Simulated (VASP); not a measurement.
Computed with PBE GGA, VASP's PBE PAW potentials (set 64) (plane waves; VASP 6.6.1).

A VASP calculation is set up with these files.

File KPOINTS:
```
kpoints
0
G
  7 7 7
```

POSCAR:
```
HgS
1
    0.0000000000     2.9250000000     2.9250000000
    2.9250000000     0.0000000000     2.9250000000
    2.9250000000     2.9250000000     0.0000000000
Hg S
1 1
Direct
  0.0000000000   0.0000000000   0.0000000000
  0.2500000000   0.2500000000   0.2500000000
```

INCAR:
```
SYSTEM = HgS
PREC = Accurate; ENCUT = 400; LREAL = .FALSE.
LASPH = .TRUE.; NBANDS = 10
EDIFF = 1E-6; NELM = 100; ALGO = Normal
LMAXMIX = 6
ISMEAR = 0; SIGMA = 0.05
GGA = PE
ISIF = 2
LWAVE = .FALSE.; LCHARG = .FALSE.
```

POTCAR, in this order: Hg S (PBE.64 set). Program: vasp_std.

The resulting files:

**OSZICAR**
```
       N       E                     dE             d eps       ncg     rms          rms(c)
DAV:   1     0.107193610876E+03    0.10719E+03   -0.78264E+03   400   0.132E+03
DAV:   2     0.135038902433E+01   -0.10584E+03   -0.10369E+03   434   0.322E+02
DAV:   3    -0.484599405964E+01   -0.61964E+01   -0.61702E+01   448   0.775E+01
DAV:   4    -0.494822635331E+01   -0.10223E+00   -0.10200E+00   446   0.976E+00
DAV:   5    -0.495013818040E+01   -0.19118E-02   -0.19114E-02   456   0.122E+00    0.111E+01
DAV:   6    -0.450768197130E+01    0.44246E+00   -0.13789E+00   602   0.196E+01    0.833E+00
DAV:   7    -0.450118380285E+01    0.64982E-02   -0.24788E-01   416   0.493E+00    0.371E+00
DAV:   8    -0.449900401891E+01    0.21798E-02   -0.32958E-02   426   0.324E+00    0.363E-01
DAV:   9    -0.449851932554E+01    0.48469E-03   -0.54482E-03   446   0.150E+00    0.150E-01
DAV:  10    -0.449853169676E+01   -0.12371E-04   -0.34466E-04   434   0.312E-01    0.753E-02
DAV:  11    -0.449853584763E+01   -0.41509E-05   -0.25038E-05   426   0.513E-02    0.731E-02
DAV:  12    -0.449854589740E+01   -0.10050E-04   -0.20988E-05   416   0.358E-02    0.355E-02
DAV:  13    -0.449855238521E+01   -0.64878E-05   -0.31695E-05   452   0.723E-02    0.396E-02
DAV:  14    -0.449855231919E+01    0.66018E-07   -0.21773E-06   328   0.160E-02
   1 F= -.44985523E+01 E0= -.44984399E+01  d E =-.224872E-03
```

**OUTCAR**
```
------------------------ aborting loop because EDIFF is reached ----------------------------------------
  FORCE on cell =-STRESS in cart. coord.  units (eV):
  Direction    XX          YY          ZZ          XY          YZ          ZX
  --------------------------------------------------------------------------------------
  Total        1.4443012      1.4443012      1.4443012      0.0000000      0.0000000     -0.0000000
  in kB       46.2339219     46.2339219     46.2339219      0.0000000      0.0000000     -0.0000000
  external PRESSURE =      46.2339219 kB  Pullay stress =       0.0000000 kB
  volume of cell :       50.05
      direct lattice vectors                 reciprocal lattice vectors
     0.000000000  2.925000000  2.925000000    -0.170940171  0.170940171  0.170940171
     2.925000000  0.000000000  2.925000000     0.170940171 -0.170940171  0.170940171
     2.925000000  2.925000000  0.000000000     0.170940171  0.170940171 -0.170940171
  FREE ENERGIE OF THE ION-ELECTRON SYSTEM (eV)
  ---------------------------------------------------
  free  energy   TOTEN  =        -4.4985523192 eV

  energy  without entropy=       -4.4983274470  energy(sigma->0) =       -4.49843988
```
(Selected blocks of OUTCAR.)

The compound is HgS in the zinc blende structure, metacinnabar; cinnabar is the stable form. The cell was not relaxed at this level. The run is one of a series of settings (NBANDS = 10 against the base run), some of them coarse on purpose. VASP warned that the highest band is occupied, so more bands are needed.
